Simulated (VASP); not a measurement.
# TiO2 (Rutile): convergence with the SCF solver and PAW data sets

A convergence test on TiO2 (Rutile): the SCF solver and PAW data sets. The series runs use r2SCAN. The SCF solver tried: ALGO = Normal; ALGO = Fast; ALGO = VeryFast; ALGO = All; ALGO = Damped; AMIX = 0.1, BMIX = 0.01; AMIX = 0.8; IMIX = 1, AMIX = 0.2. The PAW data sets tried: minimal 64: Ti O; recommended 64: Ti_sv O; recommended 54: Ti_sv O; materialsproject 64: Ti_pv O; gw 64: Ti_sv_GW O_GW; hard 64: Ti_sv O_h; soft 64: Ti_sv O_s. The start is a cell from a database of measured crystal structures.

Program: VASP 6.6.1. Level of theory: r2SCAN; plane waves and PAW (Ti_sv, O), in the first sound run; inputs show where later runs differ. Results are calculated unless marked as measured.

## 1. The structure

It takes space group P4_2/mnm (No. 136, tetragonal). Conventional cell: a = 4.592 Å, b = 4.592 Å, c = 2.957 Å, α = 90.00°, β = 90.00°, γ = 90.00°. Nearest to Ti lie 6 O at 1.95 to 1.98 Å. Nearest to O lie 3 Ti at 1.95 to 1.98 Å. Farther neighbours and most contacts between anions are not listed.

Coordinates:

```xyz
6
Lattice="4.5922 0.0000 0.0000 0.0000 4.5922 0.0000 0.0000 0.0000 2.9574" Properties=species:S:1:pos:R:3 pbc="T T T"
Ti    0.0000    0.0000    0.0000
Ti    2.2961    2.2961    1.4787
O     1.4004    1.4004    0.0000
O     0.8957    3.6965    1.4787
O     3.1918    3.1918    0.0000
O     3.6965    0.8957    1.4787
```

## 2. SCF solver: ALGO = Normal

All solvers should reach one answer; they differ in cycles and robustness. r2SCAN adds the kinetic-energy density, costs more than a GGA and is run with LASPH.

INCAR

```
SYSTEM = TiO2
PREC = Accurate
ENCUT = 520
EDIFF = 1E-06
NELM = 100
ISMEAR = -1
SIGMA = 0.05
LREAL = .FALSE.
ALGO = Normal
METAGGA = R2SCAN
LASPH = .TRUE.
NBANDS = 30
LORBIT = 11
LWAVE = .FALSE.
LCHARG = .FALSE.
KPAR = 4
ISIF = 2
```

POSCAR

```
TiO2
1.0
    4.5922000000      0.0000000000      0.0000000000
    0.0000000000      4.5922000000      0.0000000000
    0.0000000000      0.0000000000      2.9574000000
Ti O
2 4
Direct
    0.0000000000      0.0000000000      0.0000000000
    0.5000000000      0.5000000000      0.5000000000
    0.3049600000      0.3049600000      0.0000000000
    0.1950400000      0.8049600000      0.5000000000
    0.6950400000      0.6950400000      0.0000000000
    0.8049600000      0.1950400000      0.5000000000
```

KPOINTS

```
Automatic mesh
0
Gamma
5 5 8
0 0 0
```

Potentials, in the order of the species: Ti_sv and O (PBE family, release 64).

The run is started by

```console
mpirun -np 4 vasp_std
```

What it wrote:

```text
[banner, memory and clock lines left out]
running    4 mpi-ranks, on    1 nodes
 distrk:  each k-point on    1 cores,    4 groups
 distr:  one band on    1 cores,    1 groups

 POSCAR found type information on POSCAR TiO
 POSCAR found :  2 types and       6 ions
|                                                                             |
|               ----> ADVICE to this user running VASP <----                  |
|                                                                             |
|     You enforced a specific xc type in the INCAR file but a different       |
|     [... a line on the potential file left out ...]
|     I HOPE YOU KNOW WHAT YOU ARE DOING!                                     |
|                                                                             |

 LDA part: xc-table for (None), standard interpolation
 POSCAR, INCAR and KPOINTS ok, starting setup
 FFT: planning ... GRIDC
 FFT: planning ... GRID_SOFT
 FFT: planning ... GRID
 WAVECAR not read
 entering main loop
       N       E                     dE             d eps       ncg     rms          rms(c)
DAV:   1     0.666447548464E+03    0.66645E+03   -0.24929E+04  1800   0.193E+03
DAV:   2     0.929204182501E+01   -0.65716E+03   -0.62383E+03  1932   0.571E+02
DAV:   3    -0.964017729508E+02   -0.10569E+03   -0.10422E+03  2740   0.212E+02
DAV:   4    -0.101735082865E+03   -0.53333E+01   -0.53264E+01  2498   0.461E+01
DAV:   5    -0.101950738790E+03   -0.21566E+00   -0.21562E+00  2466   0.776E+00    0.317E+01
DAV:   6    -0.688730128162E+02    0.33078E+02   -0.70937E+01  2272   0.102E+02    0.783E+00
DAV:   7    -0.696659045697E+02   -0.79289E+00   -0.48952E+00  2346   0.161E+01    0.596E+00
DAV:   8    -0.698050311856E+02   -0.13913E+00   -0.94417E-01  1926   0.791E+00    0.156E+00
DAV:   9    -0.697889518885E+02    0.16079E-01   -0.14197E-01  2310   0.289E+00    0.822E-01
DAV:  10    -0.697980121819E+02   -0.90603E-02   -0.91958E-02  2108   0.326E+00    0.772E-01
DAV:  11    -0.697932785908E+02    0.47336E-02   -0.32039E-02  2032   0.208E+00    0.101E-01
DAV:  12    -0.697934864873E+02   -0.20790E-03   -0.19995E-03  2272   0.370E-01    0.748E-02
DAV:  13    -0.697934228678E+02    0.63619E-04   -0.72985E-04  2488   0.192E-01    0.252E-02
DAV:  14    -0.697934147347E+02    0.81332E-05   -0.31527E-05  2082   0.445E-02    0.126E-02
DAV:  15    -0.697934138580E+02    0.87662E-06   -0.84107E-06  2270   0.279E-02
   1 F= -.69793414E+02 E0= -.69793414E+02  d E =-.310769E-10
```

It took 24 s on 4 MPI ranks of Intel Xeon 6975P-C (Granite Rapids), shared host; peak memory 0.76 GiB; 91 s of CPU time.

Lines that name or quote the potential files are left out of all logs, and their timing lines are given in words.

OUTCAR, selected parts (step 2):

```text
ion  position               nearest neighbor table
   1  0.000  0.000  0.000-   4 1.95   6 1.95   4 1.95   6 1.95   5 1.98   3 1.98
   2  0.500  0.500  0.500-   3 1.95   5 1.95   3 1.95   5 1.95   4 1.98   6 1.98
   3  0.305  0.305  0.000-   2 1.95   2 1.95   1 1.98
   4  0.195  0.805  0.500-   1 1.95   1 1.95   2 1.98
   5  0.695  0.695  0.000-   2 1.95   2 1.95   1 1.98
   6  0.805  0.195  0.500-   1 1.95   1 1.95   2 1.98

  LATTYP: Found a simple tetragonal cell.
 ALAT       =     4.5922000000
 C/A-ratio  =     0.6440050520

 Subroutine GETGRP returns: Found 16 space group operations
 (whereof  8 operations were pure point group operations)

The static configuration has the point symmetry D_2h.
 The point group associated with its full space group is D_4h.

 Found     30 irreducible k-points:

   k-points           NKPTS =     30   k-points in BZ     NKDIM =     30   number of bands    NBANDS=     30

   dimension x,y,z NGX =    36 NGY =   36 NGZ =   24
   dimension x,y,z NGXF=    72 NGYF=   72 NGZF=   48

   ENCUT  =  520.0 eV  38.22 Ry    6.18 a.u.   8.54  8.54  5.50*2*pi/ulx,y,z

   NELECT =      48.0000    total number of electrons

 k-points in reciprocal lattice and weights: Automatic mesh
   0.00000000  0.00000000  0.00000000       0.005
   0.20000000  0.00000000  0.00000000       0.020
   0.40000000  0.00000000  0.00000000       0.020
   0.20000000  0.20000000  0.00000000       0.020
   0.40000000  0.20000000  0.00000000       0.040
   0.40000000  0.40000000  0.00000000       0.020
   0.00000000  0.00000000  0.12500000       0.010
   0.20000000  0.00000000  0.12500000       0.040
   0.40000000  0.00000000  0.12500000       0.040
[...]
0.40000000  0.20000000  0.50000000       0.040
   0.40000000  0.40000000  0.50000000       0.020

 average (electrostatic) potential at core
       1 -80.8774       2 -80.8774       3 -72.9841       4 -72.9841       5 -72.9841
       6 -72.9841

 E-fermi :   5.5626

 k-point     1 :       0.0000    0.0000    0.0000
  band No.  band energies     occupation
    ...
     20       2.4667      2.00000
     21       3.7856      2.00000
     22       4.0682      2.00000
     23       4.0682      2.00000
     24       4.5524      2.00000
     25       6.7922      0.00000
     26       7.1290      0.00000
     27       7.3444      0.00000
     28       7.4341      0.00000
     29       7.4341      0.00000
    ...

 k-point     2 :       0.2000    0.0000    0.0000
  band No.  band energies     occupation
    ...
     20       2.5000      2.00000
     21       3.3974      2.00000
     22       3.5456      2.00000
     23       3.7791      2.00000
     24       4.3981      2.00000
     25       6.9999      0.00000
     26       7.3812      0.00000
     27       7.5875      0.00000
     28       7.6153      0.00000
     29       7.6404      0.00000
    ...

 k-point     3 :       0.4000    0.0000    0.0000
  band No.  band energies     occupation
    ...
     20       2.0370      2.00000
     21       2.6749      2.00000
     22       3.0653      2.00000
     23       3.6435      2.00000
     24       3.9856      2.00000
     25       7.3579      0.00000
     26       7.5446      0.00000
     27       7.8818      0.00000
     28       7.9349      0.00000
     29       8.1893      0.00000
    ...

  Total        0.5458098      0.5458098      0.5951827      0.0000000      0.0000000      0.0000000
  in kB       14.0216871     14.0216871     15.2900604      0.0000000      0.0000000      0.0000000
  external PRESSURE =      14.4444782 kB  Pullay stress =       0.0000000 kB

  energy-cutoff  :      520.00
  volume of cell :       62.37
      direct lattice vectors                 reciprocal lattice vectors
     4.592200000  0.000000000  0.000000000     0.217760550  0.000000000  0.000000000
     0.000000000  4.592200000  0.000000000     0.000000000  0.217760550  0.000000000
     0.000000000  0.000000000  2.957400000     0.000000000  0.000000000  0.338134848

 POSITION                                       TOTAL-FORCE (eV/Angst)
 -----------------------------------------------------------------------------------
      0.00000      0.00000      0.00000         0.000000     -0.000000      0.000000
      2.29610      2.29610      1.47870         0.000000     -0.000000      0.000000
      1.40044      1.40044      0.00000        -0.059676     -0.059676      0.000000
      0.89566      3.69654      1.47870         0.059676     -0.059676      0.000000
      3.19176      3.19176      0.00000         0.059676      0.059676     -0.000000
      3.69654      0.89566      1.47870        -0.059676      0.059676     -0.000000
 -----------------------------------------------------------------------------------
    total drift:                                0.000000      0.000000     -0.000000

  FREE ENERGIE OF THE ION-ELECTRON SYSTEM (eV)
  ---------------------------------------------------
  free  energy   TOTEN  =       -69.7934138580 eV

  energy  without entropy=      -69.7934138580  energy(sigma->0) =      -69.79341386

 total charge
# of ion       s       p       d       tot
------------------------------------------
    1        2.218   6.303   1.646  10.167
    2        2.218   6.303   1.646  10.167
    3        1.577   3.533   0.000   5.110
    4        1.577   3.533   0.000   5.110
    5        1.577   3.533   0.000   5.110
    6        1.577   3.533   0.000   5.110
--------------------------------------------------
tot         10.745  26.737   3.293  40.775

[... 3 further parts left out ...]
```

The gap is read on the k-mesh alone, so it is an upper bound where the band edges lie off the mesh. The PAW data sets were made with PBE, which is usual practice but a small mismatch for other functionals.

Numbers from this step:

```
electronic steps               : 15
electrons                      : 48
bands                          : 30
irreducible k points           : 30
symmetry operations            : 16
free energy (TOTEN)            : -69.7934 eV
Fermi energy                   : 5.563 eV
pressure                       : 1.444 GPa
metallic                       : no
valence top at k               : 0, 0, 0
conduction bottom at k         : 0, 0, 0
least direct gap at k          : 0, 0, 0
gap on the k-mesh              : 2.240 eV
least direct gap on the k-mesh : 2.240 eV
```

The series starts at -11.6322 eV an atom and 1.44 GPa, after 15 cycles in 24 s.

## 3. SCF solver: ALGO = Fast

INCAR, as its differences from that of step 2:

```diff
@@ -8,3 +8,3 @@
 LREAL = .FALSE.
-ALGO = Normal
+ALGO = Fast
 METAGGA = R2SCAN
```

POSCAR is that of step 2.

KPOINTS is that of step 2.

The run is started by

```console
mpirun -np 4 vasp_std
```

What it wrote:

```text
[banner, memory and clock lines left out]
running    4 mpi-ranks, on    1 nodes
[...]
[... a notice as in an earlier step ...]

 LDA part: xc-table for (None), standard interpolation
 POSCAR, INCAR and KPOINTS ok, starting setup
[...]
entering main loop
       N       E                     dE             d eps       ncg     rms          rms(c)
[... 5 cycles as in an earlier step ...]
RMM:   6    -0.684733532023E+02    0.33477E+02   -0.66508E+01  2352   0.609E+01    0.630E+00
RMM:   7    -0.697436304936E+02   -0.12703E+01   -0.10349E+01  2557   0.162E+01    0.613E+00
RMM:   8    -0.697365075624E+02    0.71229E-02   -0.15567E+00  2614   0.857E+00    0.397E+00
RMM:   9    -0.697671496001E+02   -0.30642E-01   -0.81755E-01  2558   0.678E+00    0.162E+00
[...]
RMM:  23    -0.697934090333E+02   -0.37901E-05   -0.21188E-05  2538   0.225E-02    0.696E-03
RMM:  24    -0.697934104149E+02   -0.13816E-05   -0.98513E-06  1905   0.138E-02    0.478E-03
RMM:  25    -0.697934113126E+02   -0.89779E-06   -0.75672E-06  1976   0.120E-02
   1 F= -.69793411E+02 E0= -.69793411E+02  d E =-.499321E-10
```

Run time: 52 s. Hardware: 4 MPI ranks; peak memory 0.79 GiB; 3.4 min of CPU time.

From OUTCAR (step 3):

```text
  Total        0.5355129      0.5355129      0.5865864      0.0000000      0.0000000      0.0000000
  in kB       13.7571634     13.7571634     15.0692252      0.0000000      0.0000000      0.0000000
  external PRESSURE =      14.1945174 kB  Pullay stress =       0.0000000 kB

 POSITION                                       TOTAL-FORCE (eV/Angst)
 -----------------------------------------------------------------------------------
      0.00000      0.00000      0.00000         0.000000      0.000000     -0.000000
      2.29610      2.29610      1.47870         0.000000      0.000000     -0.000000
      1.40044      1.40044      0.00000        -0.059871     -0.059871     -0.000000
      0.89566      3.69654      1.47870         0.059871     -0.059871     -0.000000
      3.19176      3.19176      0.00000         0.059871      0.059871      0.000000
      3.69654      0.89566      1.47870        -0.059871      0.059871      0.000000
 -----------------------------------------------------------------------------------
    total drift:                                0.000000      0.000000     -0.000000

  FREE ENERGIE OF THE ION-ELECTRON SYSTEM (eV)
  ---------------------------------------------------
  free  energy   TOTEN  =       -69.7934113126 eV

  energy  without entropy=      -69.7934113126  energy(sigma->0) =      -69.79341131

[... 2 parts as in an earlier step ...]

[... 1 further part left out ...]
[key lines of the parts left out:]
E-fermi :   5.5365
```

Against the first of the series the energy stays within 0.01 meV an atom; the pressure moves by -0.02 GPa, after 25 cycles in 52 s.

## 4. SCF solver: ALGO = VeryFast

INCAR, as its differences from that of step 3:

```diff
@@ -8,3 +8,3 @@
 LREAL = .FALSE.
-ALGO = Fast
+ALGO = VeryFast
 METAGGA = R2SCAN
```

POSCAR is that of step 3.

KPOINTS is that of step 3.

The run is started by

```console
mpirun -np 4 vasp_std
```

What it wrote:

```text
[... set-up lines as in an earlier step ...]
 entering main loop
       N       E                     dE             d eps       ncg     rms          rms(c)
RMM:   1     0.134311314883E+03    0.13431E+03   -0.27341E+04   900   0.174E+03
RMM:   2     0.238573616911E+02   -0.11045E+03   -0.62330E+03   900   0.447E+02
RMM:   3    -0.186579050174E+02   -0.42515E+02   -0.13199E+03   900   0.208E+02
RMM:   4    -0.737776910580E+02   -0.55120E+02   -0.56732E+02   900   0.162E+02
[...]
RMM:  32    -0.697934106210E+02   -0.10254E-05   -0.16530E-05  2332   0.182E-02    0.915E-04
RMM:  33    -0.697934113972E+02   -0.77627E-06   -0.10881E-05  2112   0.154E-02    0.272E-04
RMM:  34    -0.697934118470E+02   -0.44979E-06   -0.67983E-06  2060   0.137E-02
   1 F= -.69793412E+02 E0= -.69793412E+02  d E =-.180262E-10
```

Run time: 68 s. Hardware: 4 MPI ranks; peak memory 0.78 GiB.

OUTCAR, selected parts (step 4):

```text
  Total        0.5455408      0.5455408      0.5960360      0.0000000      0.0000000      0.0000000
  in kB       14.0147765     14.0147765     15.3119810      0.0000000      0.0000000      0.0000000
  external PRESSURE =      14.4471780 kB  Pullay stress =       0.0000000 kB

 POSITION                                       TOTAL-FORCE (eV/Angst)
 -----------------------------------------------------------------------------------
      0.00000      0.00000      0.00000         0.000000      0.000000      0.000000
      2.29610      2.29610      1.47870         0.000000      0.000000      0.000000
      1.40044      1.40044      0.00000        -0.059883     -0.059883     -0.000000
      0.89566      3.69654      1.47870         0.059883     -0.059883      0.000000
      3.19176      3.19176      0.00000         0.059883      0.059883      0.000000
      3.69654      0.89566      1.47870        -0.059883      0.059883      0.000000
 -----------------------------------------------------------------------------------
    total drift:                                0.000000      0.000000     -0.000000

  FREE ENERGIE OF THE ION-ELECTRON SYSTEM (eV)
  ---------------------------------------------------
  free  energy   TOTEN  =       -69.7934118470 eV

  energy  without entropy=      -69.7934118470  energy(sigma->0) =      -69.79341185

[... 2 parts as in an earlier step ...]

[... 1 further part left out ...]
[key lines of the parts left out:]
E-fermi :   5.5961
```

Against the first of the series the energy stays within 0.01 meV an atom and the pressure within 0.01 GPa, after 34 cycles in 68 s.

## 5. SCF solver: ALGO = All

INCAR, as its differences from that of step 4:

```diff
@@ -8,3 +8,3 @@
 LREAL = .FALSE.
-ALGO = VeryFast
+ALGO = All
 METAGGA = R2SCAN
```

POSCAR is that of step 4.

KPOINTS is that of step 4.

The run is started by

```console
mpirun -np 4 vasp_std
```

What it wrote:

```text
[... set-up lines as in an earlier step ...]
 entering main loop
       N       E                     dE             d eps       ncg     rms           ort
DAV:   1     0.666447548464E+03    0.66645E+03   -0.26339E+04   900   0.200E+03
DAV:   2     0.929204182501E+01   -0.65716E+03   -0.62383E+03   900   0.571E+02
DAV:   3    -0.964017729508E+02   -0.10569E+03   -0.10422E+03   900   0.212E+02
DAV:   4    -0.101735082865E+03   -0.53333E+01   -0.53264E+01   900   0.461E+01
DAV:   5    -0.101950738790E+03   -0.21566E+00   -0.21562E+00   900   0.776E+00
SDA:   6    -0.387494713987E+02    0.63201E+02   -0.21562E+00   900   0.175E+03   0.000E+00
 gam= 0.000 g(H,U,f)=  0.161E+03 0.140E+02 0.209E-11 ort(H,U,f) = 0.000E+00 0.000E+00 0.000E+00
 gam= 0.000 trial= 0.400  step=  0.2705 mean=  0.4000
CGA:   7    -0.623748428172E+02   -0.23625E+02   -0.23610E+02   900   0.194E+02  -0.290E+00
 gam= 0.111 g(H,U,f)=  0.163E+02 0.305E+01 0.263E-09 ort(H,U,f) =-0.893E+01 0.864E+01 0.730E-09
 gam= 0.111 trial= 0.387  step=  0.5158 mean=  0.3870
[...]
gam= 0.403 trial= 0.443  step=  1.0041 mean=  0.4427
SDA:  24    -0.697934108265E+02   -0.16639E-05   -0.38328E-05   900   0.118E-04  -0.772E-05
 gam= 0.000 g(H,U,f)=  0.114E-04 0.392E-06 0.486E-17 ort(H,U,f) =-0.732E-05-0.405E-06-0.171E-17
 gam= 0.000 trial= 0.499  step=  0.4098 mean=  0.4988
CGA:  25    -0.697934131334E+02   -0.23069E-05   -0.24154E-05   900   0.162E-05   0.243E-05
 gam= 0.137 g(H,U,f)=  0.150E-05 0.123E-06 0.305E-16 ort(H,U,f) = 0.264E-05-0.202E-06 0.927E-17
 gam= 0.137 trial= 0.490  step=  0.5492 mean=  0.4899
CGA:  26    -0.697934136761E+02   -0.54270E-06   -0.53692E-06   900   0.306E-06   0.191E-06
 gam= 0.189 g(H,U,f)=  0.291E-06 0.149E-07 0.125E-16 ort(H,U,f) = 0.158E-06 0.330E-07 0.185E-16
 gam= 0.189 trial= 0.496  step= 15.6964 mean=  0.4958
  continued last = 1.673  step=  1.0569 harm= 15.6951 4th-ord=  1.0569
  continued last = 1.116  step=  0.9036 harm=  0.9414 4th-ord=  0.9036
  continued last = 0.744  step=  0.9482 harm=  0.9409 4th-ord=  0.9408 spline=  0.9482
  steps along line     -0.49585E-04   0.49585E-04   0.49585E+00   0.16735E+01   0.11157E+01   0.74377E+00
  energies along line   0.16938E-10  -0.16938E-10  -0.16670E-06  -0.84970E-07  -0.20746E-06  -0.20545E-06
 final diagonalization occupied
   1 F= -.69793414E+02 E0= -.69793414E+02  d E =-.123777E-10
```

The job ended after 51 s (4 MPI ranks; peak memory 0.95 GiB).

OUTCAR, selected parts (step 5):

```text
  Total        0.5539506      0.5539506      0.6037884      0.0000000      0.0000000      0.0000000
  in kB       14.2308208     14.2308208     15.5111386      0.0000000      0.0000000      0.0000000
  external PRESSURE =      14.6575934 kB  Pullay stress =       0.0000000 kB

 POSITION                                       TOTAL-FORCE (eV/Angst)
 -----------------------------------------------------------------------------------
      0.00000      0.00000      0.00000        -0.000000      0.000000     -0.000000
      2.29610      2.29610      1.47870        -0.000000      0.000000     -0.000000
      1.40044      1.40044      0.00000        -0.059607     -0.059607      0.000000
      0.89566      3.69654      1.47870         0.059607     -0.059607      0.000000
      3.19176      3.19176      0.00000         0.059607      0.059607     -0.000000
      3.69654      0.89566      1.47870        -0.059607      0.059607     -0.000000
 -----------------------------------------------------------------------------------
    total drift:                                0.000000      0.000000     -0.000000

  FREE ENERGIE OF THE ION-ELECTRON SYSTEM (eV)
  ---------------------------------------------------
  free  energy   TOTEN  =       -69.7934136761 eV

  energy  without entropy=      -69.7934136761  energy(sigma->0) =      -69.79341368

[... 2 parts as in an earlier step ...]

[... 1 further part left out ...]
[key lines of the parts left out:]
E-fermi :   5.6531
```

Against the first of the series the energy stays within 0.01 meV an atom; the pressure moves by +0.02 GPa, after 26 cycles in 51 s.

(Part 1 of 3 ends here.)

[Lines on the potential files, build, host, timing and source positions are cut from VASP's logs without a mark.]

[Logs are printed without paths, hosts, clocks, repeated set-up lines and the standing remarks that a program may print on its own settings, such as how far it seeks lower states.]

[Hosts, paths, dates, database ids (printed as entryN), source tags and the programs' standing remarks are cut or masked in the printed files.]

[A measured line is paired with the nearest computed mode of its activity, which favours agreement.]

[In band tables of VASP the shares of atoms and orbitals are scaled to a sum of 1 inside the atoms' spheres.]
